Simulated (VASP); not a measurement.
A convergence study with VASP on BaF₂ (space group no. 225 when undisturbed): a few settings are varied, all else stays as given below, so the limit is that of these other settings. One atom is moved off its site, so that forces are finite.

```
BaF2
1.0
    0.00000     3.09070     3.09070
    3.09070     0.00000     3.09070
    3.09070     3.09070     0.00000
Ba F
1 2
Direct
  0.00809   0.00809   0.99191
  0.25000   0.25000   0.25000
  0.75000   0.75000   0.75000
```

Level of theory: PBE GGA, VASP's PBE PAW potentials (set 64) (plane waves; VASP). The last row used: 400 eV cut-off, 7×7×7 Γ-centred mesh, Fermi-Dirac smearing of 0.010 eV, potentials Ba_sv F.

Unless said otherwise, spin-orbit coupling is left out, though it shifts the bands of the heavy elements here. Gaps are read on the run's mesh, which can miss a band edge.

```
setting        E (eV/atom)  largest force (eV/Å)  gap on the mesh (eV)  irreducible k-points
-------------  -----------  --------------------  --------------------  --------------------
EDIFF = 1E-01      -5.7022                 0.202                 6.601                    40
EDIFF = 1E-02   (withheld)            (withheld)            (withheld)                    40
EDIFF = 1E-03      -5.7101                 0.206                 6.829                    40
EDIFF = 1E-04      -5.7101                 0.206            (withheld)                    40
EDIFF = 1E-05      -5.7101                 0.206                 6.839                    40
EDIFF = 1E-06      -5.7101                 0.206                 6.839                    40
EDIFF = 1E-07      -5.7101                 0.206                 6.839                    40
EDIFF = 1E-08      -5.7101                 0.206                 6.839                    40
EDIFF = 1E-10      -5.7101                 0.206                 6.839                    40
EDIFF = 1E-12      -5.7101                 0.206                 6.839                    40
```

Task: What belongs in the gaps?

Result: 
- EDIFF = 1E-04, gap on the mesh (eV): 6.828
- EDIFF = 1E-02, E (eV/atom): -5.7093
- EDIFF = 1E-02, largest force (eV/Å): 0.203
- EDIFF = 1E-02, gap on the mesh (eV): 6.741

Left out are rungs that failed or repeat a setting and relaxations that didn't move; long series are thinned to 24 rows.

The structure is a typed BaF2 crystal (space group no. 225). The cell was not relaxed at this level, it is distorted from the ideal structure.
